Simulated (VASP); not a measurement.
# InSe: gap against volume and shear

How do the gap and the pressure of InSe answer to a change of volume or shape? All runs use r2SCAN. Left out of this account: 1 further run (self-consistent run: a reference on another mesh). The start is a computed cell from the Materials Project.

Program: VASP 6.6.1. Level of theory: r2SCAN; plane waves and PAW (In_d, Se). Results are calculated unless marked as measured.

### Step 1. The structure

It takes space group P6_3/mmc (No. 194, hexagonal). The conventional cell has a = 4.042 Å, b = 4.042 Å, c = 17.428 Å, α = 90.00°, β = 90.00°, γ = 120.00°. In has 3 Se at 2.65 Å and 1 In at 2.80 Å nearest. Nearest to Se lie 3 In at 2.65 Å. Farther neighbours and most contacts between anions are not listed.

Coordinates:

```cif
data_structure
_symmetry_space_group_name_H-M 'P 1'
_symmetry_Int_Tables_number 1
_cell_length_a 4.0417
_cell_length_b 4.0417
_cell_length_c 17.4284
_cell_angle_alpha 90.000
_cell_angle_beta 90.000
_cell_angle_gamma 120.000
_cell_volume 246.56
loop_
_atom_site_label
_atom_site_type_symbol
_atom_site_fract_x
_atom_site_fract_y
_atom_site_fract_z
_atom_site_occupancy
In1 In 0.33333 0.66667 0.33030 1
In2 In 0.66667 0.33333 0.83030 1
In3 In 0.66667 0.33333 0.66970 1
In4 In 0.33333 0.66667 0.16970 1
Se5 Se 0.33333 0.66667 0.59732 1
Se6 Se 0.66667 0.33333 0.09732 1
Se7 Se 0.66667 0.33333 0.40268 1
Se8 Se 0.33333 0.66667 0.90268 1
```

### Step 2. Bands, cell as listed

The mesh alone shows little of the dispersion and can miss band extrema, so KPOINTS_OPT adds a path through the symmetry points after the self-consistent cycle. r2SCAN adds the kinetic-energy density, costs more than a GGA and is run with LASPH.

Input file INCAR:

```
SYSTEM = InSe
PREC = Accurate
ENCUT = 400
EDIFF = 1E-06
NELM = 100
ISMEAR = -1
SIGMA = 0.05
LREAL = .FALSE.
ALGO = Normal
METAGGA = R2SCAN
LASPH = .TRUE.
NBANDS = 59
LORBIT = 11
LWAVE = .FALSE.
LCHARG = .FALSE.
KPAR = 8
```

Input file POSCAR:

```
InSe
1.0
    4.0417341675      0.0000000000      0.0000000000
   -2.0208670837      3.5002444644      0.0000000000
    0.0000000000      0.0000000000     17.4284434000
In Se
4 4
Direct
    0.3333333300      0.6666666700      0.3303039600
    0.6666666700      0.3333333300      0.8303039600
    0.6666666700      0.3333333300      0.6696960400
    0.3333333300      0.6666666700      0.1696960400
    0.3333333300      0.6666666700      0.5973247600
    0.6666666700      0.3333333300      0.0973247600
    0.6666666700      0.3333333300      0.4026752400
    0.3333333300      0.6666666700      0.9026752400
```

Input file KPOINTS:

```
Automatic mesh
0
Gamma
7 7 2
0 0 0
```

Input file KPOINTS_OPT:

```
Line mode
12
Line-mode
Reciprocal
  0.00000000   0.00000000   0.00000000 GAMMA
  0.50000000   0.00000000   0.00000000 M

  0.50000000   0.00000000   0.00000000 M
  0.33333333   0.33333333   0.00000000 K

  0.33333333   0.33333333   0.00000000 K
  0.00000000   0.00000000   0.00000000 GAMMA

  0.00000000   0.00000000   0.00000000 GAMMA
  0.00000000   0.00000000   0.50000000 A

  0.00000000   0.00000000   0.50000000 A
  0.50000000   0.00000000   0.50000000 L

  0.50000000   0.00000000   0.50000000 L
  0.33333333   0.33333333   0.50000000 H

  0.33333333   0.33333333   0.50000000 H
  0.00000000   0.00000000   0.50000000 A

  0.50000000   0.00000000   0.50000000 L
  0.50000000   0.00000000   0.00000000 M

  0.33333333   0.33333333   0.00000000 K
  0.33333333   0.33333333   0.50000000 H
```

PAW data sets: In_d and Se (PBE family, release 64).

Launch:

```
$ mpirun -np 8 vasp_std
```

The log of the run:

```text
[banner, memory and clock lines left out]
running    8 mpi-ranks, on    1 nodes
 distrk:  each k-point on    1 cores,    8 groups
 distr:  one band on    1 cores,    1 groups

 POSCAR found type information on POSCAR InSe
 POSCAR found :  2 types and       8 ions
|                                                                             |
|           W    W    AA    RRRRR   N    N  II  N    N   GGGG   !!!           |
|           W    W   A  A   R    R  NN   N  II  NN   N  G    G  !!!           |
|           W    W  A    A  R    R  N N  N  II  N N  N  G       !!!           |
|           W WW W  AAAAAA  RRRRR   N  N N  II  N  N N  G  GGG   !            |
|           WW  WW  A    A  R   R   N   NN  II  N   NN  G    G                |
|           W    W  A    A  R    R  N    N  II  N    N   GGGG   !!!           |
|                                                                             |
|     For optimal performance we recommend to set                             |
|       NCORE = 2 up to number-of-cores-per-socket                            |
|     NCORE specifies how many cores store one orbital (NPAR=cpu/NCORE).      |
|     This setting can greatly improve the performance of VASP for DFT.       |
|     The default, NCORE=1 might be grossly inefficient on modern             |
|     multi-core architectures or massively parallel machines. Do your        |
|     Unfortunately you need to use the default for GW and RPA                |
|     calculations (for HF NCORE is supported but not extensively tested      |
|     yet).                                                                   |
|                                                                             |

|                                                                             |
|               ----> ADVICE to this user running VASP <----                  |
|                                                                             |
|     You enforced a specific xc type in the INCAR file but a different       |
|     [... a line on the potential file left out ...]
|     I HOPE YOU KNOW WHAT YOU ARE DOING!                                     |
|                                                                             |

 LDA part: xc-table for (None), standard interpolation
 POSCAR, INCAR and KPOINTS ok, starting setup
 FFT: planning ... GRIDC
 FFT: planning ... GRID_SOFT
 FFT: planning ... GRID
 WAVECAR not read
 entering main loop
       N       E                     dE             d eps       ncg     rms          rms(c)
DAV:   1     0.588228681502E+03    0.58823E+03   -0.28870E+04  1896   0.122E+03
DAV:   2    -0.578747626983E+02   -0.64610E+03   -0.61163E+03  1888   0.346E+02
DAV:   3    -0.160797209525E+03   -0.10292E+03   -0.99161E+02  2222   0.155E+02
DAV:   4    -0.167410599932E+03   -0.66134E+01   -0.65518E+01  2296   0.402E+01
DAV:   5    -0.167668341073E+03   -0.25774E+00   -0.25758E+00  2640   0.762E+00    0.125E+01
DAV:   6    -0.152859674410E+03    0.14809E+02   -0.58697E+00  2541   0.325E+01    0.687E+00
DAV:   7    -0.152926377668E+03   -0.66703E-01   -0.15135E+00  2264   0.516E+00    0.314E+00
DAV:   8    -0.152956359645E+03   -0.29982E-01   -0.78218E-02  2581   0.193E+00    0.839E-01
DAV:   9    -0.152954090992E+03    0.22687E-02   -0.21204E-02  2384   0.856E-01    0.374E-01
DAV:  10    -0.152954917003E+03   -0.82601E-03   -0.26639E-03  2525   0.275E-01    0.339E-01
DAV:  11    -0.152955245123E+03   -0.32812E-03   -0.43556E-04  2552   0.926E-02    0.205E-01
DAV:  12    -0.152955172228E+03    0.72895E-04   -0.26857E-04  2010   0.107E-01    0.141E-01
DAV:  13    -0.152955174346E+03   -0.21182E-05   -0.48487E-05  2704   0.296E-02    0.500E-02
DAV:  14    -0.152955174655E+03   -0.30847E-06   -0.23782E-06  1824   0.810E-03
   1 F= -.15295517E+03 E0= -.15295517E+03  d E =-.208328E-05
 Start KPOINTS_OPT (optional k-point list driver)
k-point batch [1-16\108]
       N       E                     dE             ncg
DAV:   1     0.364724738686E+04   -0.15141E+05     1904
DAV:   2    -0.670419876980E+04   -0.10351E+05     1888
DAV:   3    -0.842681077949E+04   -0.17226E+04     2209
DAV:   4    -0.853518932983E+04   -0.10838E+03     2256
DAV:   5    -0.853929496161E+04   -0.41056E+01     2800
DAV:   6    -0.853942906453E+04   -0.13410E+00     3021
DAV:   7    -0.853943334074E+04   -0.42762E-02     2968
DAV:   8    -0.853943346171E+04   -0.12097E-03     2973
DAV:   9    -0.853943346782E+04   -0.61083E-05     2096
DAV:  10    -0.853943346823E+04   -0.40590E-06     1461
[...]
k-point batch [97-108\108]
       N       E                     dE             ncg
DAV:   1     0.101767496425E+05   -0.23876E+05     1432
DAV:   2     0.249790399123E+04   -0.76788E+04     1416
DAV:   3     0.128508745461E+04   -0.12128E+04     1607
DAV:   4     0.121149275017E+04   -0.73595E+02     1824
DAV:   5     0.120855169256E+04   -0.29411E+01     2016
DAV:   6     0.120840372867E+04   -0.14796E+00     2461
DAV:   7     0.120840239042E+04   -0.13383E-02     2176
DAV:   8     0.120840232490E+04   -0.65514E-04     2269
DAV:   9     0.120840232183E+04   -0.30674E-05     1480
DAV:  10     0.120840232157E+04   -0.25989E-06     1264
```

The job ended after 6.8 min (8 MPI ranks of Intel Xeon Platinum 8488C (Sapphire Rapids), shared host; peak memory 3.9 GiB; 54 min of CPU time).

Lines that name or quote the potential files are left out of all logs, and their timing lines are given in words.

From OUTCAR (step 2):

```text
ion  position               nearest neighbor table
   1  0.333  0.667  0.330-   7 2.65   7 2.65   7 2.65   4 2.80
   2  0.667  0.333  0.830-   8 2.65   8 2.65   8 2.65   3 2.80
   3  0.667  0.333  0.670-   5 2.65   5 2.65   5 2.65   2 2.80
   4  0.333  0.667  0.170-   6 2.65   6 2.65   6 2.65   1 2.80
   5  0.333  0.667  0.597-   3 2.65   3 2.65   3 2.65
   6  0.667  0.333  0.097-   4 2.65   4 2.65   4 2.65
   7  0.667  0.333  0.403-   1 2.65   1 2.65   1 2.65
   8  0.333  0.667  0.903-   2 2.65   2 2.65   2 2.65

  LATTYP: Found a hexagonal cell.
 ALAT       =     4.0417341675
 C/A-ratio  =     4.3121201637

 Subroutine GETGRP returns: Found 24 space group operations
 (whereof 12 operations were pure point group operations)

The static configuration has the point symmetry D_3d.
 The point group associated with its full space group is D_6h.

 Found     16 irreducible k-points:

   k-points           NKPTS =     16   k-points in BZ     NKDIM =     16   number of bands    NBANDS=     59

   dimension x,y,z NGX =    28 NGY =   28 NGZ =  120
   dimension x,y,z NGXF=    56 NGYF=   56 NGZF=  240

   ENCUT  =  400.0 eV  29.40 Ry    5.42 a.u.   6.59  6.59 28.42*2*pi/ulx,y,z

   NELECT =      76.0000    total number of electrons

 k-points in reciprocal lattice and weights: Automatic mesh
   0.00000000  0.00000000  0.00000000       0.010
   0.14285714  0.00000000  0.00000000       0.061
   0.28571429  0.00000000  0.00000000       0.061
   0.42857143  0.00000000  0.00000000       0.061
   0.14285714  0.14285714  0.00000000       0.061
   0.28571429  0.14285714  0.00000000       0.122
   0.42857143  0.14285714  0.00000000       0.061
   0.28571429  0.28571429  0.00000000       0.061
   0.00000000  0.00000000  0.50000000       0.010
[...]
0.42857143  0.14285714  0.50000000       0.061
   0.28571429  0.28571429  0.50000000       0.061

 average (electrostatic) potential at core
       1-103.3189       2-103.3189       3-103.3189       4-103.3189       5 -58.9715
       6 -58.9715       7 -58.9715       8 -58.9715

 E-fermi :   3.7306

 k-point     1 :       0.0000    0.0000    0.0000
  band No.  band energies     occupation
    ...
     34       2.0543      2.00000
     35       2.0543      2.00000
     36       2.1343      2.00000
     37       2.1344      2.00000
     38       3.2510      1.99986
     39       4.1940      0.00019
     40       5.1574      0.00000
     41       5.8645      0.00000
     42       5.8793      0.00000
     43       7.9214      0.00000
    ...

 k-point     2 :       0.1429    0.0000    0.0000
  band No.  band energies     occupation
    ...
     34       1.8049      2.00000
     35       1.8260      2.00000
     36       1.9349      2.00000
     37       2.3446      2.00000
     38       3.1133      1.99999
     39       5.1512      0.00000
     40       5.6771      0.00000
     41       6.4574      0.00000
     42       6.6171      0.00000
     43       7.2350      0.00000
    ...

 k-point     3 :       0.2857    0.0000    0.0000
  band No.  band energies     occupation
    ...
     34       1.3728      2.00000
     35       1.3750      2.00000
     36       1.5312      2.00000
     37       2.3883      2.00000
     38       2.5401      2.00000
     39       5.4295      0.00000
     40       5.6210      0.00000
     41       5.7587      0.00000
     42       5.8992      0.00000
     43       7.5423      0.00000
    ...

  Total        0.0359713      0.0359713     -0.0351129      0.0000000      0.0000000     -0.0000000
  in kB        0.2337451      0.2337451     -0.2281668      0.0000000      0.0000000     -0.0000000
  external PRESSURE =       0.0797744 kB  Pullay stress =       0.0000000 kB

  energy-cutoff  :      400.00
  volume of cell :      246.56
      direct lattice vectors                 reciprocal lattice vectors
     4.041734167  0.000000000  0.000000000     0.247418548  0.142847165  0.000000000
    -2.020867084  3.500244464  0.000000000     0.000000000  0.285694331  0.000000000
     0.000000000  0.000000000 17.428443400     0.000000000  0.000000000  0.057377471

 POSITION                                       TOTAL-FORCE (eV/Angst)
 -----------------------------------------------------------------------------------
     -0.00000      2.33350      5.75668         0.000000      0.000000     -0.001244
      2.02087      1.16675     14.47091        -0.000000      0.000000     -0.001244
      2.02087      1.16675     11.67176         0.000000     -0.000000      0.001244
     -0.00000      2.33350      2.95754        -0.000000      0.000000      0.001244
     -0.00000      2.33350     10.41044        -0.000000      0.000000     -0.002454
      2.02087      1.16675      1.69622         0.000000     -0.000000     -0.002454
      2.02087      1.16675      7.01800         0.000000     -0.000000      0.002454
     -0.00000      2.33350     15.73222        -0.000000      0.000000      0.002454
 -----------------------------------------------------------------------------------
    total drift:                                0.000008     -0.000005      0.000007

  FREE ENERGIE OF THE ION-ELECTRON SYSTEM (eV)
  ---------------------------------------------------
  free  energy   TOTEN  =      -152.9551746547 eV

  energy  without entropy=     -152.9551725714  energy(sigma->0) =     -152.95517361

 total charge
# of ion       s       p       d       tot
------------------------------------------
    1        0.848   0.689   9.884  11.421
    2        0.848   0.689   9.884  11.421
    3        0.848   0.689   9.884  11.421
    4        0.848   0.689   9.884  11.421
    5        1.466   2.386   0.022   3.874
    6        1.466   2.386   0.022   3.874
    7        1.466   2.386   0.022   3.874
    8        1.466   2.386   0.022   3.874
--------------------------------------------------
tot          9.253  12.302  39.624  61.179

[... 3 further parts left out ...]
```

Spin-orbit coupling is off here; with elements this heavy it splits and shifts levels by tenths of an eV or more. The PAW data sets were made with PBE, which is usual practice but a small mismatch for other functionals.

This step gave:

- SCF cycles: 14
- electrons: 76
- bands: 59
- irreducible k-points: 16
- symmetry operations: 24
- free energy (TOTEN): -152.9552 eV
- Fermi energy: 3.731 eV
- pressure: 0.007977 GPa
- metallic: no
- least gap on mesh and path: 0.9430 eV
- least direct gap on mesh and path: 0.9430 eV
- valence top at k: 0, 0, 0
- conduction bottom at k: 0, 0, 0
- least direct gap at k: 0, 0, 0

The electronic bands at the labelled points (eV, zero at the valence-band top; v1 is the highest filled band, c1 the lowest empty one):

| point | v4 | v3 | v2 | v1 | c1 | c2 | c3 | c4 |
| --- | --- | --- | --- | --- | --- | --- | --- | --- |
| Γ | -1.20 | -1.12 | -1.12 | 0.00 | 0.94 | 1.91 | 2.61 | 2.63 |
| 0.45 of the way | -1.69 | -1.55 | -0.84 | -0.41 | 2.40 | 2.53 | 2.61 | 2.97 |
| M | -2.05 | -2.05 | -1.80 | -1.36 | 1.71 | 1.73 | 2.20 | 2.33 |
| 0.45 of the way | -2.26 | -1.91 | -1.80 | -1.37 | 2.20 | 2.27 | 2.35 | 2.80 |
| K | -2.01 | -2.01 | -1.67 | -1.67 | 2.00 | 2.40 | 2.91 | 2.91 |
| 0.45 of the way | -2.23 | -1.88 | -0.83 | -0.81 | 2.68 | 2.79 | 2.92 | 3.04 |
| Γ | -1.20 | -1.12 | -1.12 | 0.00 | 0.94 | 1.91 | 2.61 | 2.63 |
| 0.45 of the way | -1.12 | -1.12 | -1.07 | -0.21 | 1.13 | 1.82 | 2.62 | 2.63 |
| A | -1.14 | -1.14 | -0.67 | -0.67 | 1.52 | 1.52 | 2.62 | 2.62 |
| 0.45 of the way | -1.60 | -1.60 | -0.58 | -0.58 | 2.41 | 2.41 | 2.82 | 2.82 |
| L | -2.10 | -2.10 | -1.58 | -1.58 | 1.91 | 1.91 | 2.05 | 2.05 |
| 0.45 of the way | -2.05 | -2.05 | -1.56 | -1.56 | 2.26 | 2.26 | 2.53 | 2.53 |
| H | -2.16 | -2.16 | -1.58 | -1.58 | 2.18 | 2.18 | 2.83 | 2.83 |
| 0.45 of the way | -2.22 | -2.22 | -0.81 | -0.81 | 2.78 | 2.78 | 2.94 | 2.94 |
| A | -1.14 | -1.14 | -0.67 | -0.67 | 1.52 | 1.52 | 2.62 | 2.62 |
| jump to L | -2.10 | -2.10 | -1.58 | -1.58 | 1.91 | 1.91 | 2.05 | 2.05 |
| 0.45 of the way | -2.10 | -2.06 | -1.73 | -1.44 | 1.76 | 1.86 | 2.09 | 2.23 |
| M | -2.05 | -2.05 | -1.80 | -1.36 | 1.71 | 1.73 | 2.20 | 2.33 |
| jump to K | -2.01 | -2.01 | -1.67 | -1.67 | 2.00 | 2.40 | 2.91 | 2.91 |
| 0.55 of the way | -2.09 | -2.09 | -1.61 | -1.61 | 2.06 | 2.32 | 2.86 | 2.86 |
| H | -2.16 | -2.16 | -1.58 | -1.58 | 2.18 | 2.18 | 2.83 | 2.83 |

Of the projections kept (In, Se), the largest for each band there; the rest of the weight can lie on other orbitals:

| point | v4 | v3 | v2 | v1 | c1 | c2 | c3 | c4 |
| --- | --- | --- | --- | --- | --- | --- | --- | --- |
| Γ | Se 0.84 | Se 0.86 | Se 0.86 | Se 0.76 | In 0.52 | Se 0.59 | In 0.68 | In 0.72 |
| M | Se 0.82 | Se 0.79 | In 0.51 | Se 0.51 | In 0.52 | In 0.66 | Se 0.51 | In 0.60 |
| K | Se 0.85 | Se 0.85 | In 0.61 | In 0.61 | In 0.58 | In 0.50 | In 0.61 | In 0.61 |
| Γ | Se 0.84 | Se 0.86 | Se 0.86 | Se 0.76 | In 0.52 | Se 0.59 | In 0.68 | In 0.72 |
| A | Se 0.86 | Se 0.86 | Se 0.71 | Se 0.71 | Se 0.56 | Se 0.56 | In 0.69 | In 0.69 |
| L | Se 0.78 | Se 0.78 | In 0.51 | In 0.51 | In 0.55 | In 0.55 | In 0.60 | In 0.60 |

The gap is 0.94 eV, direct at Γ.

[end of part 1 of 5]

[Lines on the potential files, build, host, timing and source positions are cut from VASP's logs without a mark.]

[Logs are printed without paths, hosts, clocks, repeated set-up lines and the standing remarks that a program may print on its own settings, such as how far it seeks lower states.]

[Hosts, paths, dates, database ids (printed as entryN), source tags and the programs' standing remarks are cut or masked in the printed files.]

[A measured line is paired with the nearest computed mode of its activity, which favours agreement.]

[In band tables of VASP the shares of atoms and orbitals are scaled to a sum of 1 inside the atoms' spheres.]
